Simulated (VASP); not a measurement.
# Rh in VASP: single point with PBE

Aim: the single point of Rh with PBE.

Program: VASP 6.6.1. These are calculated values, not measurements. Logs are shortened: lines on timing, memory, paths and dates and some standing lists are left out, and cuts for length are marked.

**1. The cell of the first run**

The cell holds a slab with vacuum, 7 atoms: a = 2.687 Å, b = 2.687 Å, c = 39.164 Å, α = 90.00°, β = 90.00°, γ = 120.00°.

**2. Single point, PBE**

INCAR reads:

```
SYSTEM = Rh
PREC = Accurate ; ENCUT = 520
EDIFF = 1E-7 ; ISMEAR = 1
SIGMA = 0.1 ; LREAL = .False.
LASPH = .True. ; NELM = 100
ALGO = Normal ; ISIF = 2
LWAVE = .False. ; LCHARG = .False.
LDIPOL = .True. ; IDIPOL = 3
DIPOL = 0.5 0.5 0.500 ; GGA = PE
NBANDS = 62
```

KPOINTS reads:

```
Automatic mesh
0
Gamma
  18 18 1
  0 0 0
```

POSCAR reads:

```
Rh
1.0
    2.6870057685      0.0000000000      0.0000000000
   -1.3435028843      2.3270152556      0.0000000000
    0.0000000000      0.0000000000     39.1635861375
Rh
7
Direct
    0.0000000000      0.0000000000      0.3319410014
    0.3333333333      0.6666666667      0.3879606676
    0.6666666667      0.3333333333      0.4439803338
    0.0000000000      0.0000000000      0.5000000000
    0.3333333333      0.6666666667      0.5560196662
    0.6666666667      0.3333333333      0.6120393324
    0.0000000000      0.0000000000      0.6680589986
```

Potentials or basis: VASP PAW PBE potentials, release 64 (Rh_pv).

The run is started by

```sh
$ cat potpaw_PBE.64/Rh_pv/POTCAR > POTCAR
$ mpirun -np 1 vasp_std > vasp.out
```

OUTCAR:

```text
SYSTEM = Rh
   PREC = Accurate
   ENCUT = 520
   EDIFF = 1E-7
   ISMEAR = 1
   LREAL = .False.
   LASPH = .True.
   NELM = 100
   ISIF = 2
   GGA = PE

 ion  position               nearest neighbor table
   1  0.000  0.000  0.332-   2 2.69   2 2.69   2 2.69
   2  0.333  0.667  0.388-   3 2.69   3 2.69   1 2.69   1 2.69   1 2.69   3 2.69
   3  0.667  0.333  0.444-   2 2.69   2 2.69   4 2.69   4 2.69   4 2.69   2 2.69
   4  0.000  0.000  0.500-   3 2.69   5 2.69   5 2.69   3 2.69   3 2.69   5 2.69
   5  0.333  0.667  0.556-   6 2.69   6 2.69   4 2.69   4 2.69   4 2.69   6 2.69
   6  0.667  0.333  0.612-   5 2.69   5 2.69   7 2.69   7 2.69   7 2.69   5 2.69
   7  0.000  0.000  0.668-   6 2.69   6 2.69   6 2.69

  LATTYP: Found a hexagonal cell.
 ALAT       =     2.6870057685
 C/A-ratio  =    14.5751775439

  Lattice vectors:

 A1 = (   2.6870057685,   0.0000000000,   0.0000000000)
 A2 = (  -1.3435028843,   2.3270152556,   0.0000000000)
 A3 = (   0.0000000000,   0.0000000000,  39.1635861375)

Analysis of symmetry for initial positions (statically):
=====================================================================
 Subroutine PRICEL returns:
 Original cell was already a primitive cell.

 Routine SETGRP: Setting up the symmetry group for a
 hexagonal supercell.

 Subroutine GETGRP returns: Found 12 space group operations
 (whereof 12 operations were pure point group operations)
 out of a pool of 24 trial point group operations.

The static configuration has the point symmetry D_3d.

Analysis of symmetry for dynamics (positions and initial velocities):
=====================================================================
 Subroutine PRICEL returns:
 Original cell was already a primitive cell.

 Routine SETGRP: Setting up the symmetry group for a
 hexagonal supercell.

 Subroutine GETGRP returns: Found 12 space group operations
 (whereof 12 operations were pure point group operations)
 out of a pool of 24 trial point group operations.

The dynamic configuration has the point symmetry D_3d.

 Subroutine INISYM returns: Found 12 space group operations
 (whereof 12 operations are pure point group operations),
 and found     1 'primitive' translations

----------------------------------------------------------------------------------------

                                     Primitive cell

  volume of cell :     244.8783

  direct lattice vectors                    reciprocal lattice vectors
     2.687005769  0.000000000  0.000000000     0.372161464  0.214867521  0.000000000
    -1.343502884  2.327015256  0.000000000     0.000000000  0.429735043  0.000000000
     0.000000000  0.000000000 39.163586137     0.000000000  0.000000000  0.025533923

  length of vectors
     2.687005769  2.687005768 39.163586137     0.429735043  0.429735043  0.025533923

  position of ions in fractional coordinates (direct lattice)
     0.000000000  0.000000000  0.331941001
     0.333333333  0.666666667  0.387960668
     0.666666667  0.333333333  0.443980334
     0.000000000  0.000000000  0.500000000
     0.333333333  0.666666667  0.556019666
     0.666666667  0.333333333  0.612039332
     0.000000000  0.000000000  0.668058999

  ion indices of the primitive-cell ions
   primitive index   ion index
                 1           1
                 2           2
                 3           3
                 4           4
                 5           5
                 6           6
                 7           7

----------------------------------------------------------------------------------------

 KPOINTS: Automatic mesh

Automatic generation of k-mesh.
 Grid dimensions read from file:
 generate k-points for:   18   18    1

 Generating k-lattice:

  Cartesian coordinates                     Fractional coordinates (reciprocal lattice)
     0.020675637  0.011937085  0.000000000     0.055555556 -0.000000000  0.000000000
     0.000000000  0.023874169  0.000000000     0.000000000  0.055555556  0.000000000
     0.000000000  0.000000000  0.025533923     0.000000000  0.000000000  1.000000000

  Length of vectors
     0.023874169  0.023874169  0.025533923

  Shift w.r.t. Gamma in fractional coordinates (k-lattice)
     0.000000000  0.000000000  0.000000000

 Subroutine IBZKPT returns following result:
 ===========================================

 Found     37 irreducible k-points:

 Following reciprocal coordinates:
            Coordinates               Weight
  0.000000  0.000000  0.000000      1.000000
  0.055556  0.000000  0.000000      6.000000
  0.111111  0.000000  0.000000      6.000000
  0.166667  0.000000  0.000000      6.000000
  0.222222 -0.000000  0.000000      6.000000
  0.277778 -0.000000  0.000000      6.000000
[... 16 lines left out ...]
  0.333333  0.111111  0.000000     12.000000
  0.388889  0.111111  0.000000     12.000000
 [... further k-points ...]
   k-points           NKPTS =     37   k-points in BZ     NKDIM =     37   number of bands    NBANDS=     62
   number of dos      NEDOS =    301   number of ions     NIONS =      7
   total plane-waves  NPLWV = 117600
   dimension x,y,z NGX =    20 NGY =   20 NGZ =  294
   dimension x,y,z NGXF=    40 NGYF=   40 NGZF=  588
   ions per type =               7
   NGX,Y,Z   is equivalent  to a cutoff of  12.37, 12.37, 12.48 a.u.
   NGXF,Y,Z  is equivalent  to a cutoff of  24.75, 24.75, 24.96 a.u.
 SYSTEM =  Rh
   PREC   = accura    normal or accurate (medium, high low for compatibility)
   ISTART =      0    job   : 0-new  1-cont  2-samecut
   ICHARG =      2    charge: 1-file 2-atom 10-const
   ISPIN  =      1    spin polarized calculation?
   LNONCOLLINEAR =      F non collinear calculations
   LSORBIT =      F    spin-orbit coupling
   LASPH  =      T    aspherical Exc in radial PAW
   ENCUT  =  520.0 eV  38.22 Ry    6.18 a.u.   5.00  5.00 72.82*2*pi/ulx,y,z
   NELM   =    100;   NELMIN=  2; NELMDL= -5     # of ELM steps
   EDIFF  = 0.1E-06   stopping-criterion for ELM
   LREAL  =      F    real-space projection
   EDIFFG = 0.1E-05   stopping-criterion for IOM
   NSW    =      0    number of steps for IOM
   IBRION =     -1    ionic relax: 0-MD 1-quasi-New 2-CG
   NFREE  =      0    steps in history (QN), initial steepest desc. (CG)
   ISIF   =      2    stress and relaxation
   ISYM   =      2    0-nonsym 1-usesym 2-fastsym
   POTIM  = 0.5000    time-step for ionic-motion
   TEBEG  =    0.0;   TEEND  =   0.0 temperature during run
   PSTRESS=    0.0 pullay stress
   NELECT =     105.0000    total number of electrons
   NUPDOWN=      -1.0000    fix difference up-down
   EMIN   =  10.00;   EMAX   =-10.00  energy-range for DOS
   EFERMI =   0.00;   METHOD = LEGACY
   ISMEAR =     1;   SIGMA  =   0.10  broadening in eV -4-tet -1-fermi 0-gaus
   EFERMI_NEDOS =   21; number of points for ismear=-14 and -15
   IALGO  =     38    algorithm
   IMIX   =      4    mixing-type and parameters
     AMIX     =   0.40;   BMIX     =  1.00
     AMIX_MAG =   1.60;   BMIX_MAG =  1.00
  volume/ion in A,a.u.               =      34.98       236.07
  Fermi-wavevector in a.u.,A,eV,Ry     =   1.234491  2.332849 20.734835  1.523967
  Thomas-Fermi vector in A             =   2.369179
   LORBIT       =      0    0 simple, 1 ext, 2 COOP (PROOUT), +10 PAW based schemes
   GGA     = PE    functional components
   LHFCALC =     F    Hartree Fock is set to
   AEXX    =    0.0000 exact exchange contribution
   IVDW    =     0    specifies the selected vdW correction
   LEPSILON=     F    determine dielectric tensor
   LRPA    =     F    only Hartree local field effects (RPA)
 non-spin polarized calculation
 Methfessel and Paxton  Order N= 1 SIGMA  =   0.10
  energy-cutoff  :      520.00
  volume of cell :      244.88
 maximum number of plane-waves:      6699
 NGX is ok and might be reduce to    20
   NGX =  9   NGY =  9   NGZ =145

 dipolmoment           0.000000      0.000000     -0.000000 electrons x Angstroem

 number of electron     104.9999989 magnetization

 dipolmoment           0.000000      0.000000      0.000000 electrons x Angstroem

 Free energy of the ion-electron system (eV)
  ---------------------------------------------------
  ext. energy  EPLUGINS =         0.00000000
  ---------------------------------------------------
  free energy    TOTEN  =       -49.20465648 eV

  energy without entropy =      -49.20612935  energy(sigma->0) =      -49.20514744

 E-fermi :   1.5444     XC(G=0):  -6.0022

 val. band max:        1.5440557830   @ k =   0.3333   0.0556   0.0000
 cond. band min:       1.5540766285   @ k =   0.5000  -0.0000   0.0000
 fundamental gap:      0.0100208455
 Fermi energy:         1.5443770323

 k-point     1 :       0.0000    0.0000    0.0000
  band No.  band energies     occupation
      1     -45.5571      2.00000
      2     -45.4601      2.00000
      3     -45.2729      2.00000
      4     -45.1023      2.00000
      5     -44.9629      2.00000
      6     -44.9629      2.00000
[... 54 lines left out ...]
     61       2.0517     -0.00000
     62       2.0517     -0.00000

 k-point     2 :       0.0556    0.0000    0.0000
  band No.  band energies     occupation
      1     -45.5507      2.00000
      2     -45.4560      2.00000
      3     -45.2724      2.00000
      4     -45.1065      2.00000
      5     -44.9795      2.00000
      6     -44.9758      2.00000
[... 54 lines left out ...]
     61       2.0385     -0.00000
     62       2.0595     -0.00000

 k-point     3 :       0.1111    0.0000    0.0000
  band No.  band energies     occupation
      1     -45.5321      2.00000
      2     -45.4443      2.00000
      3     -45.2726      2.00000
      4     -45.1235      2.00000
      5     -45.0296      2.00000
      6     -45.0172      2.00000
[... 1354 lines left out ...]
     61       5.3569      0.00000
     62       6.7789      0.00000

 k-point    24 :       0.3889    0.1111    0.0000
  band No.  band energies     occupation
      1     -45.5450      2.00000
      2     -45.5173      2.00000
      3     -45.5010      2.00000
      4     -45.4642      2.00000
      5     -45.4478      2.00000
      6     -45.2505      2.00000
[... 54 lines left out ...]
     61       6.0245      0.00000
     62       7.0112      0.00000

 [... further k-points ...]

------------------------ aborting loop because EDIFF is reached ----------------------------------------

 vacuum level on the upper side and lower side of the slab       (xc-potential included)        -0.006        -0.006

  FORCE on cell =-STRESS in cart. coord.  units (eV):
  Direction    XX          YY          ZZ          XY          YZ          ZX
  --------------------------------------------------------------------------------------
  -------------------------------------------------------------------------------------
  Total        0.8858044      0.8858044      1.2924134     -0.0000000      0.0000000      0.0000000
  in kB        5.7955966      5.7955966      8.4559375     -0.0000000      0.0000000      0.0000000
  external PRESSURE =       6.6823769 kB  Pullay stress =       0.0000000 kB

 VOLUME and BASIS-vectors are now :
 -----------------------------------------------------------------------------
  energy-cutoff  :      520.00
  volume of cell :      244.88
      direct lattice vectors                 reciprocal lattice vectors
     2.687005769  0.000000000  0.000000000     0.372161464  0.214867521  0.000000000
    -1.343502884  2.327015256  0.000000000     0.000000000  0.429735043  0.000000000
     0.000000000  0.000000000 39.163586137     0.000000000  0.000000000  0.025533923

 POSITION                                       TOTAL-FORCE (eV/Angst)
 -----------------------------------------------------------------------------------
      0.00000      0.00000     13.00000        -0.000000      0.000000      0.107712
     -0.00000      1.55134     15.19393        -0.000000      0.000000     -0.194813
      1.34350      0.77567     17.38786        -0.000000      0.000000     -0.236860
      0.00000      0.00000     19.58179        -0.000000      0.000000     -0.000000
     -0.00000      1.55134     21.77572         0.000000     -0.000000      0.236860
      1.34350      0.77567     23.96966         0.000000      0.000000      0.194813
      0.00000      0.00000     26.16359        -0.000000      0.000000     -0.107712
 -----------------------------------------------------------------------------------
    total drift:                                0.000000      0.000000      0.000000

  FREE ENERGIE OF THE ION-ELECTRON SYSTEM (eV)
  ---------------------------------------------------
  free  energy   TOTEN  =       -49.2046564810 eV

  energy  without entropy=      -49.2061293513  energy(sigma->0) =      -49.20514744

 vacuum level on the upper side and lower side of the slab         6.713         6.713
```

Wall time 28 min (1 thread of Intel Xeon Platinum 8259CL at 2.50GHz (Skylake/Cascade Lake), shared host); peak memory 0.57 GiB.

Results:

| Property | Result |
| --- | --- |
| Free energy | -49.2047 eV |
| Largest force | 0.237 eV/Å |
| Band gap on the k mesh | zero (an odd number of electrons rules out a gap without spin polarisation) |

Forces in eV/Å, atoms in the order of the input:
```
Rh   0.000  0.000  0.108
Rh   0.000  0.000 -0.195
Rh   0.000  0.000 -0.237
Rh   0.000  0.000  0.000
Rh   0.000  0.000  0.237
Rh   0.000  0.000  0.195
Rh   0.000  0.000 -0.108
```
